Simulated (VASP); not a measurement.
# TiSb (F-43m) in VASP: notebook, part 2 of 2

VASP 6.6.1.

**3. Single point, PBE (volume scaled by 0.960)**

Contents of INCAR:

```
PREC = Accurate
ENCUT = 500
EDIFF = 1E-6
ISMEAR = 0
SIGMA = 0.05
LREAL = F
LASPH = T
NELM = 120
ALGO = Normal
ISIF = 2
LWAVE = F
LCHARG = T
GGA = PE
LELF = T
LVHAR = T
NBANDS = 16
GGA_COMPAT = F
```

Contents of KPOINTS:

```
regular mesh
0
Gamma
  10 10 10
```

Contents of POSCAR:

```
TiSb
1.0
    0.0000000000      3.0877439403      3.0877439403
    3.0877439403      0.0000000000      3.0877439403
    3.0877439403      3.0877439403      0.0000000000
Ti Sb
1 1
Direct
    0.0000000000      0.0000000000      0.0000000000
    0.2500000000      0.2500000000      0.2500000000
```

Potentials or basis: VASP PAW PBE potentials, release 64 (Ti_sv, Sb).

Command:

```console
cat potpaw_PBE.64/Ti_sv/POTCAR potpaw_PBE.64/Sb/POTCAR > POTCAR
mpirun -np 1 vasp_std > vasp.out
```

OUTCAR:

```text
PREC = Accurate
   ENCUT = 500
   EDIFF = 1E-6
   ISMEAR = 0
   LREAL = F
   LASPH = T
   NELM = 120
   ISIF = 2
   GGA = PE

 ion  position               nearest neighbor table
   1  0.000  0.000  0.000-   2 2.67   2 2.67   2 2.67   2 2.67
   2  0.250  0.250  0.250-   1 2.67   1 2.67   1 2.67   1 2.67

  LATTYP: Found a face centered cubic cell.
 ALAT       =     6.1754878806

  Lattice vectors:

 A1 = (   0.0000000000,   3.0877439403,   3.0877439403)
 A2 = (   3.0877439403,   0.0000000000,   3.0877439403)
 A3 = (   3.0877439403,   3.0877439403,   0.0000000000)

Analysis of symmetry for initial positions (statically):
=====================================================================
 Subroutine PRICEL returns:
 Original cell was already a primitive cell.

 Routine SETGRP: Setting up the symmetry group for a
 face centered cubic supercell.

 Subroutine GETGRP returns: Found 24 space group operations
 (whereof 24 operations were pure point group operations)
 out of a pool of 48 trial point group operations.

The static configuration has the point symmetry T_d .

Analysis of symmetry for dynamics (positions and initial velocities):
=====================================================================
 Subroutine PRICEL returns:
 Original cell was already a primitive cell.

 Routine SETGRP: Setting up the symmetry group for a
 face centered cubic supercell.

 Subroutine GETGRP returns: Found 24 space group operations
 (whereof 24 operations were pure point group operations)
 out of a pool of 48 trial point group operations.

The dynamic configuration has the point symmetry T_d .

 Subroutine INISYM returns: Found 24 space group operations
 (whereof 24 operations are pure point group operations),
 and found     1 'primitive' translations

[... 104 lines left out ...]
   PSTRESS=    0.0 pullay stress
   NELECT =      17.0000    total number of electrons
   NUPDOWN=      -1.0000    fix difference up-down
   EMIN   =  10.00;   EMAX   =-10.00  energy-range for DOS
   EFERMI =   0.00;   METHOD = LEGACY
   ISMEAR =     0;   SIGMA  =   0.05  broadening in eV -4-tet -1-fermi 0-gaus
   EFERMI_NEDOS =   21; number of points for ismear=-14 and -15
   IALGO  =     38    algorithm
   IMIX   =      4    mixing-type and parameters
     AMIX     =   0.40;   BMIX     =  1.00
     AMIX_MAG =   1.60;   BMIX_MAG =  1.00
  volume/ion in A,a.u.               =      29.44       198.66
  Fermi-wavevector in a.u.,A,eV,Ry     =   1.082031  2.044743 15.929591  1.170792
  Thomas-Fermi vector in A             =   2.218063
   LORBIT       =      0    0 simple, 1 ext, 2 COOP (PROOUT), +10 PAW based schemes
   GGA     = PE    functional components
   LHFCALC =     F    Hartree Fock is set to
   AEXX    =    0.0000 exact exchange contribution
   IVDW    =     0    specifies the selected vdW correction
   LEPSILON=     F    determine dielectric tensor
   LRPA    =     F    only Hartree local field effects (RPA)
 non-spin polarized calculation
 Gauss-broadening in eV      SIGMA  =   0.05
  energy-cutoff  :      500.00
  volume of cell :       58.88
 maximum number of plane-waves:      1524
   NGX = 15   NGY = 15   NGZ = 15

 number of electron      16.9999994 magnetization

 Free energy of the ion-electron system (eV)
  ---------------------------------------------------
  ext. energy  EPLUGINS =         0.00000000
  ---------------------------------------------------
  free energy    TOTEN  =       -11.44626590 eV

  energy without entropy =      -11.44376683  energy(sigma->0) =      -11.44501637

 E-fermi :   5.2985     XC(G=0):  -9.1441

 val. band max:        5.2895865053   @ k =   0.4000   0.2000   0.0000
 cond. band min:       5.3043329940   @ k =  -0.3000   0.3000   0.0000
 fundamental gap:      0.0147464887
 Fermi energy:         5.2985325572

 k-point     1 :       0.0000    0.0000    0.0000
  band No.  band energies     occupation
      1     -52.3239      2.00000
      2     -28.5886      2.00000
      3     -28.5886      2.00000
      4     -28.5886      2.00000
      5      -4.7535      2.00000
      6       3.2963      2.00000
[... 433 lines left out ...]
      3     -28.5931      2.00000
      4     -28.5928      2.00000
      5      -3.7306      2.00000
      6       1.8467      2.00000
[... 8 lines left out ...]
     15      11.0090      0.00000
     16      14.2703      0.00000

 [... further k-points ...]
[... 5 lines left out ...]
  --------------------------------------------------------------------------------------
  -------------------------------------------------------------------------------------
  Total        0.8885765      0.8885765      0.8885765      0.0000000      0.0000000      0.0000000
  in kB       24.1797379     24.1797379     24.1797379      0.0000000      0.0000000      0.0000000
  external PRESSURE =      24.1797379 kB  Pullay stress =       0.0000000 kB

 VOLUME and BASIS-vectors are now :
 -----------------------------------------------------------------------------
  energy-cutoff  :      500.00
  volume of cell :       58.88
      direct lattice vectors                 reciprocal lattice vectors
     0.000000000  3.087743940  3.087743940    -0.161930526  0.161930526  0.161930526
     3.087743940  0.000000000  3.087743940     0.161930526 -0.161930526  0.161930526
     3.087743940  3.087743940  0.000000000     0.161930526  0.161930526 -0.161930526

 POSITION                                       TOTAL-FORCE (eV/Angst)
 -----------------------------------------------------------------------------------
      0.00000      0.00000      0.00000         0.000000      0.000000      0.000000
      1.54387      1.54387      1.54387        -0.000000     -0.000000     -0.000000
 -----------------------------------------------------------------------------------
    total drift:                                0.000000      0.000000      0.000000

  FREE ENERGIE OF THE ION-ELECTRON SYSTEM (eV)
  ---------------------------------------------------
  free  energy   TOTEN  =       -11.4462659024 eV

  energy  without entropy=      -11.4437668330  energy(sigma->0) =      -11.44501637
```

stdout:

```text
POSCAR found type information on POSCAR TiSb
 POSCAR found :  2 types and       2 ions
 scaLAPACK will be used
 LDA part: xc-table for (Slater+PW92), standard interpolation
 POSCAR, INCAR and KPOINTS ok, starting setup
 FFT: planning ... GRIDC
 FFT: planning ... GRID_SOFT
 FFT: planning ... GRID
 WAVECAR not read
 entering main loop
```

Wall time 62 s (1 thread of AMD EPYC 7R13, shared host); peak memory 0.17 GiB.

What came out:

- Free energy: -11.4463 eV
- Pressure: 2.4 GPa

Levels at points of the mesh, in eV from the Fermi level:
```
           k point  band 4  band 5  band 6  band 7  band 8  band 9  band 10  band 11  band 12  band 13
(0.00, 0.00, 0.00)  -33.89  -10.05   -2.00   -2.00   -2.00    0.33     0.33     3.39     4.26     4.26
(0.50, 0.00, 0.00)  -33.89   -9.06   -3.82   -1.80   -1.80    0.44     0.44     0.48     2.51     2.51
(0.50, 0.50, 0.00)  -33.89   -8.71   -3.80   -1.52   -1.52   -0.47     0.57     0.60     0.93     0.93
```

Caveat: spin-orbit coupling is left out, which moves the levels of the heavy elements.

**4. Single point, PBE (volume scaled by 0.980)**

Contents of INCAR:

```
SYSTEM = TiSb
  PREC = Accurate
  ENCUT = 500
  EDIFF = 1E-6
  ISMEAR = 0
  SIGMA = 0.05
  LREAL = .FALSE.
  LASPH = .TRUE.
  NELM = 120
  ALGO = Normal
  ISIF = 2
  LWAVE = .FALSE.
  LCHARG = .TRUE.
  GGA = PE
  LELF = .TRUE.
  LVHAR = .TRUE.
  NBANDS = 16
  GGA_COMPAT = .FALSE.
```

Contents of KPOINTS:

```
Automatic mesh
0
G
  10 10 10
  0 0 0
```

Contents of POSCAR:

```
TiSb
1.0
    0.0000000000      3.1090393991      3.1090393991
    3.1090393991      0.0000000000      3.1090393991
    3.1090393991      3.1090393991      0.0000000000
Ti Sb
1 1
Direct
    0.0000000000      0.0000000000      0.0000000000
    0.2500000000      0.2500000000      0.2500000000
```

Command:

```console
cat potpaw_PBE.64/Ti_sv/POTCAR potpaw_PBE.64/Sb/POTCAR > POTCAR
mpirun -np 1 vasp_std > vasp.out
```

Run time: 59 s. Hardware: 1 thread of AMD EPYC 7R13, shared host; peak memory 0.17 GiB.

It converged, with:

* Free energy: -11.4601 eV
* Pressure: 1.2 GPa

Levels at points of the mesh, in eV from the Fermi level:
```csv
k point,band 4,band 5,band 6,band 7,band 8,band 9,band 10,band 11,band 12,band 13
"(0.00, 0.00, 0.00)",-33.92,-9.98,-1.98,-1.98,-1.98,0.31,0.31,3.28,4.14,4.14
"(0.50, 0.00, 0.00)",-33.92,-9.02,-3.76,-1.78,-1.78,0.43,0.43,0.46,2.44,2.44
"(0.50, 0.50, 0.00)",-33.92,-8.69,-3.74,-1.52,-1.52,-0.44,0.54,0.58,0.91,0.91
```

Caveat: spin-orbit coupling is left out, which moves the levels of the heavy elements.

**5. The runs side by side**

| cell | gap on the mesh (eV) | pressure (GPa) |
| --- | --- | --- |
| a = 4.375 Å, angles 60.0°, 2 atoms | none | 2.1 |
| a = 4.367 Å, angles 60.0°, 2 atoms | none | 2.4 |
| a = 4.397 Å, angles 60.0°, 2 atoms | none | 1.2 |

Alike in all rows: task single point; level PBE; potentials or basis VASP PAW PBE potentials, release 64 (Ti_sv, Sb); no spin polarisation; k mesh 10 × 10 × 10; cutoff (eV) 500; smearing gaussian 0.05 eV.

Caveats: spin-orbit coupling is left out, which moves the levels of the heavy elements.

Total energies depend on the potentials used, so only differences within one code and one set of settings carry meaning.
